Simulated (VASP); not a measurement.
Method: PBEsol GGA, VASP's PBE PAW potentials (set 64) (plane waves; VASP 6.6.1).

VASP ran on this input.

KPOINTS:
```
kpoints
0
G
8 8 8
```

**POSCAR**
```
TbN
1.0
  0.0000000000   2.4665000000   2.4665000000
  2.4665000000   0.0000000000   2.4665000000
  2.4665000000   2.4665000000   0.0000000000
Tb N
1 1
Cartesian
  0.0000000000   0.0000000000   0.0000000000
  2.4665000000   2.4665000000   2.4665000000
```

### INCAR
```
ALGO=Normal
EDIFF=1E-6
EDIFFG=-0.01
ENCUT=520
GGA=PS
IBRION=2
ISIF=3
ISMEAR=0
LASPH=.TRUE.
LCHARG=.FALSE.
LMAXMIX=6
LREAL=.FALSE.
LWAVE=.FALSE.
NELM=100
NSW=60
PREC=Accurate
SIGMA=0.05
SYSTEM=TbN
```

POTCAR, in this order: Tb_3 N (PBE.64 set). Program: vasp_std.

The run wrote:

File OSZICAR:
```
       N       E                     dE             d eps       ncg     rms          rms(c)
DAV:   1     0.476473066774E+02    0.47647E+02   -0.68740E+03   638   0.119E+03
DAV:   2    -0.158804732970E+02   -0.63528E+02   -0.58918E+02   834   0.257E+02
DAV:   3    -0.191551057827E+02   -0.32746E+01   -0.32122E+01   842   0.456E+01
DAV:   4    -0.192137903207E+02   -0.58685E-01   -0.58579E-01   805   0.589E+00
DAV:   5    -0.192148715786E+02   -0.10813E-02   -0.10811E-02   786   0.661E-01    0.282E+01
DAV:   6    -0.173576819132E+02    0.18572E+01   -0.15955E+01   740   0.243E+01    0.250E+01
DAV:   7    -0.171936630533E+02    0.16402E+00   -0.12519E+00   689   0.799E+00    0.169E+01
DAV:   8    -0.171867217959E+02    0.69413E-02   -0.12208E-01   698   0.367E+00    0.503E+00
DAV:   9    -0.171826382332E+02    0.40836E-02   -0.10675E-02   731   0.918E-01    0.610E-01
DAV:  10    -0.171827812324E+02   -0.14300E-03   -0.38144E-04   775   0.209E-01    0.445E-01
DAV:  11    -0.171827347608E+02    0.46472E-04   -0.12836E-04   701   0.945E-02    0.116E-02
DAV:  12    -0.171827345703E+02    0.19046E-06   -0.24520E-06   717   0.196E-02
   1 F= -.17182735E+02 E0= -.17182636E+02  d E =-.171827E+02
       N       E                     dE             d eps       ncg     rms          rms(c)
DAV:   1    -0.173546801528E+02   -0.17195E+00   -0.40375E+00   638   0.192E+01    0.506E+00
DAV:   2    -0.172209966708E+02    0.13368E+00   -0.59433E-01   692   0.590E+00    0.197E+00
DAV:   3    -0.171876218796E+02    0.33375E-01   -0.73552E-02   782   0.246E+00    0.173E+00
DAV:   4    -0.171759594811E+02    0.11662E-01   -0.42264E-02   760   0.207E+00    0.604E-01
DAV:   5    -0.171758419334E+02    0.11755E-03   -0.40177E-03   785   0.575E-01    0.940E-02
DAV:   6    -0.171756676696E+02    0.17426E-03   -0.74700E-04   859   0.254E-01    0.231E-02
DAV:   7    -0.171756707592E+02   -0.30896E-05   -0.34963E-05   710   0.613E-02    0.192E-02
DAV:   8    -0.171756709303E+02   -0.17107E-06   -0.73879E-07   431   0.813E-03
   2 F= -.17175671E+02 E0= -.17175669E+02  d E =0.706364E-02
       N       E                     dE             d eps       ncg     rms          rms(c)
DAV:   1    -0.172495035224E+02   -0.73833E-01   -0.12319E+00   638   0.106E+01    0.290E+00
DAV:   2    -0.172089193308E+02    0.40584E-01   -0.19057E-01   692   0.334E+00    0.112E+00
DAV:   3    -0.171982677091E+02    0.10652E-01   -0.26145E-02   779   0.135E+00    0.985E-01
DAV:   4    -0.171945409555E+02    0.37268E-02   -0.13567E-02   782   0.115E+00    0.331E-01
DAV:   5    -0.171944728937E+02    0.68062E-04   -0.13149E-03   817   0.318E-01    0.538E-02
DAV:   6    -0.171944246025E+02    0.48291E-04   -0.25074E-04   905   0.136E-01    0.122E-02
DAV:   7    -0.171944254380E+02   -0.83552E-06   -0.79477E-06   695   0.291E-02
   3 F= -.17194425E+02 E0= -.17194395E+02  d E =-.116909E-01
```

File OUTCAR:
```
------------------------ aborting loop because EDIFF is reached ----------------------------------------
  FORCE on cell =-STRESS in cart. coord.  units (eV):
  Direction    XX          YY          ZZ          XY          YZ          ZX
  --------------------------------------------------------------------------------------
  Total       -0.0071088     -0.0071088     -0.0071088      0.0000000      0.0000000      0.0000000
  in kB       -0.3900217     -0.3900217     -0.3900217      0.0000000      0.0000000      0.0000000
  external PRESSURE =      -0.3900217 kB  Pullay stress =       0.0000000 kB
  volume of cell :       29.20
      direct lattice vectors                 reciprocal lattice vectors
     0.000000000  2.444156541  2.444156541    -0.204569548  0.204569548  0.204569548
     2.444156541  0.000000000  2.444156541     0.204569548 -0.204569548  0.204569548
     2.444156541  2.444156541 -0.000000000     0.204569548  0.204569548 -0.204569548
  FREE ENERGIE OF THE ION-ELECTRON SYSTEM (eV)
  ---------------------------------------------------
  free  energy   TOTEN  =       -17.1944254380 eV

  energy  without entropy=      -17.1943653167  energy(sigma->0) =      -17.19439538

 reached required accuracy - stopping structural energy minimisation
```
(Selected blocks of OUTCAR.)

CONTCAR:
```
TbN
   1.00000000000000
     0.0000000000000000    2.4441565414534914    2.4441565414534914
     2.4441565414534914    0.0000000000000000    2.4441565414534914
     2.4441565414534914    2.4441565414534914   -0.0000000000000000
  Tb              N
     1     1
Direct
     0.0000000000000000    0.0000000000000000    0.0000000000000000
     0.5000000000000000    0.5000000000000000    0.5000000000000000
```

**OUTCAR**
```
 val. band max:        3.8926461818   @ k =   0.5000   0.5000   0.0000

 cond. band min:       4.0232018293   @ k =   0.0000   0.0000   0.0000


 Fermi energy:         3.9579241216

 k-point     1 :       0.0000    0.0000    0.0000
  band No.  band energies     occupation
      1     -16.1816      2.00000
      2     -16.1816      2.00000
      3     -16.1816      2.00000
      4      -9.0017      2.00000
      5       4.0232      0.06484
      6       4.0232      0.06484
      7       4.0232      0.06484
      8       7.0899      0.00000
      9       7.0899      0.00000
     10       7.0899      0.00000
     11       7.9480      0.00000

 k-point     2 :       0.1250    0.0000    0.0000
  band No.  band energies     occupation
      1     -16.4228      2.00000
      2     -16.1972      2.00000
      3     -16.1972      2.00000
      4      -8.6728      2.00000
      5       3.0391      2.00000
      6       3.4697      2.00000
      7       3.4697      2.00000
      8       7.2052      0.00000
      9       7.5074      0.00000
     10       7.5074      0.00000
     11       8.8887      0.00000

 k-point     3 :       0.2500    0.0000    0.0000
  band No.  band energies     occupation
      1     -16.9401      2.00000
      2     -16.2344      2.00000
      3     -16.2344      2.00000
      4      -7.9238      2.00000
      5       1.4254      2.00000
      6       2.5190      2.00000
      7       2.5190      2.00000
      8       7.6688      0.00000
      9       8.5901      0.00000
     10       8.5901      0.00000
     11      10.5576      0.00000

 k-point     4 :       0.3750    0.0000    0.0000
  band No.  band energies     occupation
      1     -17.3917      2.00000
      2     -16.2710      2.00000
      3     -16.2710      2.00000
      4      -7.1958      2.00000
      5       0.1623      2.00000
      6       1.8181      2.00000
      7       1.8181      2.00000
      8       8.7530      0.00000
      9       9.9938      0.00000
...
```

The 4f electrons are frozen in the core of the lanthanide potential, so 4f levels, which can set the real gap, and their magnetism are missing. Energy and stress use the plane-wave basis of the starting cell.

The structure comes from a measured TbN entry (Fm-3m) of the Crystallography Open Database, whose conditions weren't checked. This run relaxes it. Symmetry was kept, so distortions that lower it aren't found.
